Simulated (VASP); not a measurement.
Here is the system:

```xyz
2
Lattice="3.0060 0.0000 0.0000 0.0000 3.0060 0.0000 0.0000 0.0000 3.0060" Properties=species:S:1:pos:R:3 pbc="T T T"
Al     1.5030     1.5030     1.5030
Ru     0.0000     0.0000     0.0000
```

These are PBEsol GGA, VASP's PBE PAW potentials (set 64) (plane waves; VASP) values and carry that method's errors. Settings: 520 eV cut-off, 12×12×12 Γ-centred mesh, first-order Methfessel-Paxton smearing of 0.10 eV, potentials Al Ru_pv.

Task: The job: RuAl (CsCl type), 2 atoms, PBEsol, static run, 520 eV, 12×12×12 Γ-centred mesh. Roughly how much core time does it take on a busy server core?

Result: About 8 core-seconds (one run on a shared machine, a rough figure). It had 84 irreducible k-points, 12 bands, up to 748 plane waves and 13 electronic steps.

The compound is RuAl in the CsCl type structure. This cell is one point of a volume scan, at 1.03 of the reference volume.
